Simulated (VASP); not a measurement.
# Which native defect does SnF3 form most easily?, part 3 of 14

Which native defect is cheapest in SnF3, and how does that change with the growth condition? The start is a cell from a database of measured crystal structures.

VASP 6.6.1, plane waves and PAW; the level of theory is named at each step.

So far. Step 2 (The host at zero pressure): The run ended after 7 ionic steps, 1.214 eV below its first step, once forces and stress met EDIFFG = -0.02. Step 3 (Relax the host again, on a new basis): The run ended after 5 ionic steps, 0.003 eV below its first step, once forces and stress met EDIFFG = -0.02. The relaxed cell has a = 8.662 Å (conventional setting).

The database entry behind the starting cell lists a temperature of 497 K, so it need not match the best structure at ambient conditions.

## (4) The host's dielectric tensor, for the charge correction

Level of this step: PBEsol; plane waves and PAW (Sn, F) (VASP).

Charged cells interact with their images through the host's screening, so the correction needs its dielectric constant.

File INCAR:

```
SYSTEM = SnF3
PREC = Accurate
ENCUT = 400
EDIFF = 1E-08
NELM = 120
ISMEAR = 0
SIGMA = 0.05
LREAL = .FALSE.
ALGO = Normal
GGA = PS
NBANDS = 33
LWAVE = .FALSE.
LCHARG = .FALSE.
KPAR = 8
LEPSILON = .TRUE.
IBRION = 8
NSW = 1
```

File POSCAR:

```
SnF3
1.0
    0.0000000000      4.3311513168      4.3311513168
    4.3311513168      0.0000000000      4.3311513168
    4.3311513168      4.3311513168      0.0000000000
Sn F
2 6
Direct
    0.5000000000      0.5000000000      0.5000000000
    0.0000000000      0.0000000000      0.0000000000
    0.7303529161      0.7303529161      0.2696470839
    0.2696470839      0.2696470839      0.7303529161
    0.7303529161      0.2696470839      0.7303529161
    0.2696470839      0.7303529161      0.7303529161
    0.2696470839      0.7303529161      0.2696470839
    0.7303529161      0.2696470839      0.2696470839
```

File KPOINTS:

```
Automatic mesh
0
Gamma
5 5 5
0 0 0
```

Potentials, in the order of the species: Sn and F (PBE family, release 64).

Run with:

```bash
mpirun -np 8 vasp_std
```

Output:

```text
[... set-up lines as in an earlier step ...]
 entering main loop
       N       E                     dE             d eps       ncg     rms          rms(c)
DAV:   1     0.331596207206E+03    0.33160E+03   -0.22507E+04   676   0.109E+03
DAV:   2    -0.191838861708E+02   -0.35078E+03   -0.34261E+03   834   0.297E+02
DAV:   3    -0.434425366619E+02   -0.24259E+02   -0.24108E+02   808   0.834E+01
DAV:   4    -0.436793695173E+02   -0.23683E+00   -0.23655E+00   752   0.918E+00
DAV:   5    -0.436824452597E+02   -0.30757E-02   -0.30723E-02   824   0.967E-01    0.125E+01
DAV:   6    -0.399507361342E+02    0.37317E+01   -0.13145E+01   716   0.209E+01    0.555E+00
DAV:   7    -0.397759466233E+02    0.17479E+00   -0.37047E-01   760   0.345E+00    0.296E+00
DAV:   8    -0.397031193434E+02    0.72827E-01   -0.13551E-01   775   0.256E+00    0.226E-01
DAV:   9    -0.397059286364E+02   -0.28093E-02   -0.73004E-03   758   0.430E-01    0.153E-01
DAV:  10    -0.397068706993E+02   -0.94206E-03   -0.60144E-04   759   0.176E-01    0.192E-02
DAV:  11    -0.397068840891E+02   -0.13390E-04   -0.55545E-05   774   0.410E-02    0.960E-03
DAV:  12    -0.397068791057E+02    0.49834E-05   -0.96730E-06   678   0.225E-02    0.373E-03
DAV:  13    -0.397068791823E+02   -0.76556E-07   -0.13957E-06   840   0.736E-03    0.193E-03
DAV:  14    -0.397068791070E+02    0.75267E-07   -0.16009E-07   718   0.253E-03    0.314E-04
DAV:  15    -0.397068791319E+02   -0.24946E-07   -0.86989E-09   566   0.549E-04    0.247E-04
DAV:  16    -0.397068791520E+02   -0.20036E-07   -0.18825E-09   518   0.362E-04    0.563E-05
DAV:  17    -0.397068791474E+02    0.45784E-08   -0.12134E-09   437   0.208E-04
   1 F= -.39706879E+02 E0= -.39706879E+02  d E =-.203259E-11
 Linear response reoptimize wavefunctions to high precision
DAV:   1    -0.397068791463E+02    0.10732E-08   -0.21657E-10   453   0.104E-04
DAV:   2    -0.397068791463E+02   -0.45475E-11   -0.26979E-11   437   0.308E-05
 Linear response G [H, r] |phi>, progress :
  Direction:   1
       N       E                     dE             d eps       ncg     rms
RMM:   1    -0.172590013007E+03   -0.17259E+03    0.24585E+02  1421   0.101E+02
RMM:   2    -0.182093576792E+03   -0.95036E+01   -0.10267E+01  1087   0.149E+01
RMM:   3    -0.182210368684E+03   -0.11679E+00   -0.29576E-01  1113   0.186E+00
RMM:   4    -0.182217005398E+03   -0.66367E-02   -0.81240E-03  1155   0.308E-01
RMM:   5    -0.182217234330E+03   -0.22893E-03   -0.65295E-04  1155   0.656E-02
RMM:   6    -0.182217251730E+03   -0.17400E-04   -0.79718E-05  1171   0.159E-02
RMM:   7    -0.182217242949E+03    0.87810E-05    0.42166E-05  1175   0.600E-03
RMM:   8    -0.182217254080E+03   -0.11131E-04   -0.22317E-04  1188   0.398E-03
RMM:   9    -0.182217253223E+03    0.85665E-06   -0.22060E-04  1208   0.364E-03
RMM:  10    -0.182217253461E+03   -0.23804E-06   -0.22907E-04  1208   0.359E-03
RMM:  11    -0.182217253830E+03   -0.36916E-06   -0.25454E-04  1231   0.358E-03
RMM:  12    -0.182217254442E+03   -0.61137E-06   -0.16471E-06  1273   0.354E-03
 Linear response G [H, r] |phi>, progress :
  Direction:   2
       N       E                     dE             d eps       ncg     rms
RMM:   1    -0.170949635195E+03   -0.17095E+03    0.26005E+02  1428   0.101E+02
RMM:   2    -0.182731085672E+03   -0.11781E+02   -0.10052E+01  1090   0.148E+01
RMM:   3    -0.182841477258E+03   -0.11039E+00   -0.30639E-01  1117   0.185E+00
RMM:   4    -0.182848200324E+03   -0.67231E-02   -0.85392E-03  1167   0.312E-01
RMM:   5    -0.182848439538E+03   -0.23921E-03   -0.60376E-04  1161   0.666E-02
RMM:   6    -0.182848457060E+03   -0.17523E-04   -0.17249E-05  1184   0.166E-02
RMM:   7    -0.182848459931E+03   -0.28709E-05   -0.79827E-06  1183   0.673E-03
RMM:   8    -0.182848459196E+03    0.73547E-06   -0.35910E-04  1204   0.478E-03
RMM:   9    -0.182848458404E+03    0.79181E-06   -0.39792E-04  1232   0.446E-03
RMM:  10    -0.182848458156E+03    0.24816E-06   -0.37787E-04  1234   0.441E-03
RMM:  11    -0.182848459000E+03   -0.84360E-06   -0.37313E-04  1256   0.439E-03
 Linear response G [H, r] |phi>, progress :
  Direction:   3
       N       E                     dE             d eps       ncg     rms
RMM:   1    -0.179173423099E+03   -0.17917E+03    0.17734E+02  1374   0.995E+01
RMM:   2    -0.183302056244E+03   -0.41286E+01   -0.10831E+01  1076   0.146E+01
RMM:   3    -0.183421293241E+03   -0.11924E+00   -0.35732E-01  1105   0.188E+00
RMM:   4    -0.183429823801E+03   -0.85306E-02   -0.92890E-03  1146   0.315E-01
RMM:   5    -0.183430066223E+03   -0.24242E-03   -0.78635E-04  1133   0.605E-02
RMM:   6    -0.183430090596E+03   -0.24372E-04   -0.47749E-05  1145   0.145E-02
RMM:   7    -0.183430091784E+03   -0.11888E-05   -0.19571E-05  1142   0.605E-03
RMM:   8    -0.183430092145E+03   -0.36043E-06   -0.18967E-05  1135   0.443E-03
RMM:   9    -0.183430092101E+03    0.43660E-07   -0.10035E-05  1182   0.417E-03
RMM:  10    -0.183430092226E+03   -0.12497E-06   -0.10600E-05  1210   0.414E-03
RMM:  11    -0.183430092236E+03   -0.10219E-07   -0.14772E-05  1232   0.411E-03
 Linear response to external field (no local field effect), progress :
  Direction:   1
       N       E                     dE             d eps       ncg     rms          rms(c)
RMM:   1    -0.751214725281E+00   -0.75121E+00   -0.37208E+00  1407   0.306E+00
RMM:   2    -0.792394743686E+00   -0.41180E-01   -0.17552E-02  1050   0.542E-01
RMM:   3    -0.792575490506E+00   -0.18075E-03   -0.43233E-04  1103   0.629E-02
RMM:   4    -0.792585621832E+00   -0.10131E-04   -0.14019E-05  1143   0.105E-02
RMM:   5    -0.792586038060E+00   -0.41623E-06   -0.10099E-06  1108   0.213E-03
RMM:   6    -0.792586072953E+00   -0.34892E-07   -0.97485E-08   989   0.578E-04
RMM:   7    -0.792586074891E+00   -0.19377E-08   -0.33691E-08   893   0.272E-04
 change of polarisation eV/A/(eV/A) component  1 :     1.585    -0.442    -0.321
 dielectric tensor                  component  1 :     2.765    -0.492    -0.358
 Linear response to external field (no local field effect), progress :
  Direction:   2
       N       E                     dE             d eps       ncg     rms          rms(c)
RMM:   1    -0.841749532132E+00   -0.84175E+00   -0.44686E+00  1422   0.315E+00
RMM:   2    -0.887872584189E+00   -0.46123E-01   -0.19836E-02  1053   0.583E-01
RMM:   3    -0.888053823257E+00   -0.18124E-03   -0.48468E-04  1110   0.666E-02
RMM:   4    -0.888065343204E+00   -0.11520E-04   -0.17328E-05  1147   0.112E-02
RMM:   5    -0.888065886154E+00   -0.54295E-06   -0.11892E-06  1112   0.235E-03
RMM:   6    -0.888065930353E+00   -0.44199E-07   -0.11481E-07   995   0.675E-04
RMM:   7    -0.888065933309E+00   -0.29560E-08   -0.31189E-08   902   0.330E-04
[...]
change of polarisation eV/A/(eV/A) component  2 :    -0.156     1.528     0.182
 dielectric tensor                  component  2 :    -0.173     2.702     0.203
 Linear response to external field, progress :
  Direction:   3
       N       E                     dE             d eps       ncg     rms          rms(c)
RMM:   1    -0.793710551434E+00   -0.79371E+00   -0.40295E+00  2492   0.307E+00
RMM:   2    -0.842217449692E+00   -0.48507E-01   -0.19478E-02  1891   0.542E-01    0.143E+00
RMM:   3    -0.791764176823E+00    0.50453E-01   -0.36070E-02  1913   0.905E-01    0.757E-01
RMM:   4    -0.800077598374E+00   -0.83134E-02   -0.20906E-02  1908   0.666E-01    0.171E-01
RMM:   5    -0.807394666368E+00   -0.73171E-02   -0.99763E-04  2019   0.167E-01    0.780E-02
RMM:   6    -0.812651207667E+00   -0.52565E-02   -0.28601E-04  1923   0.960E-02    0.162E-02
RMM:   7    -0.813752767892E+00   -0.11016E-02   -0.35166E-05  1933   0.296E-02    0.749E-03
RMM:   8    -0.813525939400E+00    0.22683E-03   -0.30607E-06  2060   0.885E-03    0.181E-03
RMM:   9    -0.813552379885E+00   -0.26440E-04   -0.27204E-07  1995   0.271E-03    0.423E-04
RMM:  10    -0.813544142933E+00    0.82370E-05    0.89425E-08  2117   0.782E-04    0.169E-04
RMM:  11    -0.813540209862E+00    0.39331E-05    0.41938E-07  2007   0.386E-04    0.196E-05
RMM:  12    -0.813539397341E+00    0.81252E-06   -0.53750E-08  1484   0.234E-04    0.123E-05
RMM:  13    -0.813539182671E+00    0.21467E-06    0.69913E-08  1495   0.230E-04    0.407E-06
 change of polarisation eV/A/(eV/A) component  3 :     0.082    -0.055     1.528
 dielectric tensor                  component  3 :     0.091    -0.061     2.702
 Linear response DOF=           4
 Linear response progress:
  Degree of freedom:   1/  4
       N       E                     dE             d eps       ncg     rms          rms(c)
RMM:   1    -0.279742997947E-01   -0.27974E-01   -0.48289E-02  3199   0.104E+00
RMM:   2    -0.173753661617E-01    0.10599E-01   -0.34637E-03  1891   0.286E-01    0.105E-01
RMM:   3    -0.163907690426E-01    0.98460E-03   -0.43231E-04  1956   0.817E-02    0.748E-02
RMM:   4    -0.156916978265E-01    0.69907E-03   -0.29060E-04  1993   0.933E-02    0.265E-02
RMM:   5    -0.155098624495E-01    0.18184E-03   -0.72820E-05  1986   0.412E-02    0.881E-03
RMM:   6    -0.155354713844E-01   -0.25609E-04   -0.47708E-06  1866   0.124E-02    0.156E-03
RMM:   7    -0.155396325906E-01   -0.41612E-05    0.19651E-07  2073   0.239E-03    0.635E-04
RMM:   8    -0.155404170168E-01   -0.78443E-06    0.84108E-08  2014   0.996E-04    0.172E-04
RMM:   9    -0.155401720174E-01    0.24500E-06    0.28606E-08  2121   0.277E-04    0.794E-05
RMM:  10    -0.155402496505E-01   -0.77633E-07   -0.22791E-08  2091   0.152E-04    0.122E-05
RMM:  11    -0.155402757419E-01   -0.26091E-07    0.10366E-08  2130   0.462E-05    0.338E-06
RMM:  12    -0.155402701831E-01    0.55588E-08    0.25606E-08  2148   0.330E-05    0.134E-06
 first order change of Fermi-energy  -0.23570E-03
 force on displaced ion       1 direction 1 : -29.037   0.000   0.000
 Born effective charge ion    1 direction 1 :   4.305   0.000   0.000
 Linear response progress:
  Degree of freedom:   2/  4
       N       E                     dE             d eps       ncg     rms          rms(c)
RMM:   1    -0.175724365270E-01   -0.17572E-01   -0.23492E-02  3099   0.553E-01
RMM:   2    -0.144365035689E-01    0.31359E-02   -0.98456E-04  1884   0.141E-01    0.682E-02
RMM:   3    -0.137310765656E-01    0.70543E-03   -0.41711E-04  1946   0.786E-02    0.465E-02
RMM:   4    -0.133691166900E-01    0.36196E-03   -0.86186E-05  2000   0.517E-02    0.209E-02
RMM:   5    -0.130984779404E-01    0.27064E-03   -0.43607E-05  1953   0.357E-02    0.694E-03
RMM:   6    -0.130910584822E-01    0.74195E-05   -0.49935E-06  1895   0.104E-02    0.210E-03
RMM:   7    -0.130999578546E-01   -0.88994E-05   -0.48597E-07  1983   0.340E-03    0.106E-03
RMM:   8    -0.130986897996E-01    0.12681E-05    0.39415E-08  2031   0.133E-03    0.137E-04
RMM:   9    -0.130989399505E-01   -0.25015E-06    0.52760E-08  2073   0.246E-04    0.707E-05
RMM:  10    -0.130990196198E-01   -0.79669E-07    0.27570E-08  2114   0.108E-04    0.130E-05
RMM:  11    -0.130989941049E-01    0.25515E-07    0.25766E-08  2126   0.317E-05    0.542E-06
RMM:  12    -0.130989888336E-01    0.52713E-08    0.22665E-08  2139   0.244E-05    0.176E-06
 first order change of Fermi-energy   0.23460E-03
 force on displaced ion       2 direction 1 :  -5.786   0.000   0.000
 Born effective charge ion    2 direction 1 :   3.145   0.000   0.000
 Linear response progress:
  Degree of freedom:   3/  4
       N       E                     dE             d eps       ncg     rms          rms(c)
RMM:   1    -0.536659025269E+00   -0.53666E+00    0.57673E-01  4509   0.350E+00
RMM:   2    -0.535586654226E+00    0.10724E-02   -0.77977E-03  3890   0.414E-01    0.120E-01
RMM:   3    -0.536668338591E+00   -0.10817E-02   -0.32386E-04  3553   0.962E-02    0.676E-02
RMM:   4    -0.538150052295E+00   -0.14817E-02   -0.16710E-04  3456   0.685E-02    0.715E-03
RMM:   5    -0.538203803566E+00   -0.53751E-04   -0.11431E-05  4271   0.139E-02    0.354E-03
RMM:   6    -0.538123194595E+00    0.80609E-04   -0.99297E-07  3998   0.521E-03    0.691E-04
RMM:   7    -0.538129869396E+00   -0.66748E-05   -0.10501E-07  4351   0.133E-03    0.473E-04
RMM:   8    -0.538134784378E+00   -0.49150E-05   -0.67237E-08  3889   0.914E-04    0.794E-05
RMM:   9    -0.538133363725E+00    0.14207E-05   -0.18714E-08  4609   0.235E-04    0.393E-05
RMM:  10    -0.538133925120E+00   -0.56140E-06   -0.63065E-09  4580   0.148E-04    0.118E-05
RMM:  11    -0.538133989158E+00   -0.64038E-07   -0.53889E-09  4712   0.116E-04    0.550E-06
RMM:  12    -0.538134081733E+00   -0.92575E-07   -0.41325E-09  4778   0.111E-04    0.258E-06
RMM:  13    -0.538134024235E+00    0.57498E-07   -0.27306E-09  4887   0.109E-04    0.964E-07
RMM:  14    -0.538134018046E+00    0.61896E-08   -0.42328E-09  4974   0.108E-04    0.312E-07
 first order change of Fermi-energy   0.77328E-02
 force on displaced ion       3 direction 1 :  -1.476  -0.000  -0.001
 Born effective charge ion    3 direction 1 :  -0.611   0.000   0.000
 Linear response progress:
  Degree of freedom:   4/  4
       N       E                     dE             d eps       ncg     rms          rms(c)
RMM:   1    -0.536292192459E+00   -0.53629E+00    0.80773E-01  2064   0.360E+00
RMM:   2    -0.534261532790E+00    0.20307E-02   -0.93146E-03  1786   0.492E-01    0.189E-01
RMM:   3    -0.535404469917E+00   -0.11429E-02   -0.11335E-03  1937   0.167E-01    0.979E-02
RMM:   4    -0.536499697193E+00   -0.10952E-02   -0.21073E-04  1749   0.710E-02    0.356E-02
RMM:   5    -0.536955045243E+00   -0.45535E-03   -0.36917E-05  1844   0.299E-02    0.956E-03
RMM:   6    -0.536913725371E+00    0.41320E-04   -0.43387E-06  2059   0.983E-03    0.204E-03
RMM:   7    -0.536915162071E+00   -0.14367E-05   -0.10422E-06  2117   0.266E-03    0.621E-04
RMM:   8    -0.536906099226E+00    0.90628E-05   -0.39544E-07  1998   0.881E-04    0.168E-04
RMM:   9    -0.536908415144E+00   -0.23159E-05   -0.34970E-07  2139   0.337E-04    0.625E-05
RMM:  10    -0.536908521589E+00   -0.10644E-06   -0.32243E-07  2082   0.204E-04    0.304E-05
RMM:  11    -0.536908682496E+00   -0.16091E-06   -0.32332E-07  2169   0.146E-04    0.975E-06
RMM:  12    -0.536908625610E+00    0.56886E-07   -0.32431E-07  2205   0.128E-04    0.527E-06
RMM:  13    -0.536908615956E+00    0.96541E-08   -0.32386E-07  2254   0.125E-04    0.269E-06
RMM:  14    -0.536908620935E+00   -0.49785E-08   -0.39319E-07  2280   0.123E-04    0.149E-06
RMM:  15    -0.536908617519E+00    0.34158E-08   -0.38921E-07  2275   0.122E-04    0.171E-07
RMM:  16    -0.536908615615E+00    0.19037E-08   -0.31947E-07  2218   0.121E-04    0.264E-07
RMM:  17    -0.536908614021E+00    0.15944E-08   -0.28808E-07  2225   0.121E-04    0.740E-08
 first order change of Fermi-energy  -0.12052E+01
 force on displaced ion       3 direction 3 :   0.000  -0.000 -14.080
 Born effective charge ion    3 direction 3 :   0.000   0.000  -2.466
 Born effective charges drift removed
 Linear response finished
```

The job ended after 6 min (8 MPI ranks of AMD EPYC 7R43, shared host; peak memory 4.7 GiB; 48 min of CPU time).

(Part 3 of 14 ends here.)

[Lines on the potential files, build, host, timing and source positions are cut from VASP's logs without a mark.]

[Logs are printed without paths, hosts, clocks, repeated set-up lines and the standing remarks that a program may print on its own settings, such as how far it seeks lower states.]

[Hosts, paths, dates, database ids (printed as entryN), source tags and the programs' standing remarks are cut or masked in the printed files.]

[In band tables of VASP the shares of atoms and orbitals are scaled to a sum of 1 inside the atoms' spheres.]

[Runs that stopped without an error message from VASP are left out.]
